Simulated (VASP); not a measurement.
Calculation: PBE GGA, VASP's PBE PAW potentials (set 64) (plane waves; VASP).

VASP ran on this input.

KPOINTS:
```
Automatic mesh
0
Gamma
9 7 1
0 0 0
```

### INCAR
```
SYSTEM = TiCo(110) slab
PREC = Normal
ENCUT = 400
EDIFF = 1E-6
NELM = 100
ALGO = Normal
LREAL = .FALSE.
LASPH = .TRUE.
ISMEAR = 1
SIGMA = 0.1
GGA = PE
LMAXMIX = 4
LWAVE = .FALSE.
LCHARG = .FALSE.
NELMIN = 4
LDIPOL = .TRUE.
IDIPOL = 3
DIPOL = 0.5 0.5 0.5
LVHAR = .TRUE.
LORBIT = 11
```

**POSCAR**
```
TiCo(110) slab
1
    2.9692665257     0.0000000000     0.0000000000
    0.0000000000     4.1991774363     0.0000000000
    0.0000000000     0.0000000000    25.3939280161
Ti Co
5 5
Direct
  0.0000000000   0.5000000000   0.3330795793
  0.0000000000   0.0000000000   0.4171543916
  0.0000000000   0.5000000000   0.5000000000
  0.0000000000   0.0000000000   0.5828456084
  0.0000000000   0.5000000000   0.6669204207
  0.5000000000   0.0000000000   0.3439753799
  0.5000000000   0.5000000000   0.4161557339
  0.5000000000   0.0000000000   0.5000000000
  0.5000000000   0.5000000000   0.5838442661
  0.5000000000   0.0000000000   0.6560246201
```

POTCAR, in this order: Ti_sv Co (PBE.64 set). Program: vasp_std. Read from the step before: WAVECAR.

The resulting files:

**OSZICAR**
```
       N       E                     dE             d eps       ncg     rms          rms(c)
DAV:   1    -0.754813707690E+02   -0.75481E+02   -0.91741E-04  4032   0.276E-01    0.184E-01
DAV:   2    -0.754952156458E+02   -0.13845E-01   -0.75769E-02  4064   0.242E+00    0.147E+00
DAV:   3    -0.754809066116E+02    0.14309E-01   -0.56858E-02  4256   0.221E+00    0.500E-02
DAV:   4    -0.754811592199E+02   -0.25261E-03   -0.10852E-03  3511   0.143E-01    0.449E-02
DAV:   5    -0.754811654780E+02   -0.62581E-05   -0.13830E-04  3569   0.922E-02    0.298E-02
DAV:   6    -0.754811654218E+02    0.56170E-07   -0.52658E-05  3633   0.634E-02    0.242E-02
DAV:   7    -0.754811620507E+02    0.33711E-05   -0.18852E-05  3356   0.372E-02    0.954E-03
DAV:   8    -0.754811615191E+02    0.53161E-06   -0.16196E-06  1955   0.127E-02
   1 F= -.75481162E+02 E0= -.75484052E+02  d E =0.867087E-02
```

### OUTCAR
```
------------------------ aborting loop because EDIFF is reached ----------------------------------------
  FORCE on cell =-STRESS in cart. coord.  units (eV):
  Direction    XX          YY          ZZ          XY          YZ          ZX
  --------------------------------------------------------------------------------------
  Total       -3.9985193     -5.8196466     -0.6582365     -0.0000000      0.0000000      0.0000000
  in kB      -20.2332892    -29.4485492     -3.3308053     -0.0000000      0.0000000      0.0000000
  external PRESSURE =     -17.6708812 kB  Pullay stress =       0.0000000 kB
  volume of cell :      316.62
      direct lattice vectors                 reciprocal lattice vectors
     2.969266526  0.000000000  0.000000000     0.336783509  0.000000000  0.000000000
     0.000000000  4.199177436  0.000000000     0.000000000  0.238141878  0.000000000
     0.000000000  0.000000000 25.393928016     0.000000000  0.000000000  0.039379493
 POSITION                                       TOTAL-FORCE (eV/Angst)
 -----------------------------------------------------------------------------------
      0.00000      2.09959      8.45820        -0.000000     -0.000000     -0.000251
      0.00000      0.00000     10.59319         0.000000     -0.000000      0.008681
      0.00000      2.09959     12.69696         0.000000     -0.000000      0.000000
      0.00000      0.00000     14.80074         0.000000     -0.000000     -0.008681
      0.00000      2.09959     16.93573         0.000000     -0.000000      0.000251
      1.48463      0.00000      8.73489         0.000000      0.000000     -0.013266
      1.48463      2.09959     10.56783         0.000000     -0.000000      0.003439
      1.48463      0.00000     12.69696         0.000000     -0.000000      0.000000
      1.48463      2.09959     14.82610         0.000000     -0.000000     -0.003439
      1.48463      0.00000     16.65904         0.000000     -0.000000      0.013266
 -----------------------------------------------------------------------------------
    total drift:                                0.000000      0.000000      0.000000
  FREE ENERGIE OF THE ION-ELECTRON SYSTEM (eV)
  ---------------------------------------------------
  free  energy   TOTEN  =       -75.4811615191 eV

  energy  without entropy=      -75.4898323847  energy(sigma->0) =      -75.48405181

 total charge

# of ion       s       p       d       tot
------------------------------------------
    1        2.236   6.111   1.846  10.193
    2        2.258   6.198   1.914  10.370
    3        2.249   6.178   1.861  10.288
    4        2.258   6.198   1.914  10.370
    5        2.236   6.111   1.846  10.193
    6        0.537   0.394   7.365   8.296
    7        0.522   0.466   7.341   8.329
    8        0.527   0.446   7.355   8.327
    9        0.522   0.466   7.341   8.329
   10        0.537   0.394   7.365   8.296
--------------------------------------------------
tot         13.882  32.962  46.147  92.991
```
(Selected blocks of OUTCAR.)

The run did not end as a converged relaxation.

The cell is a thin slab with vacuum, built from TiCo (CsCl type): (110) face. The run is not spin-polarised, so no magnetic state was tried.
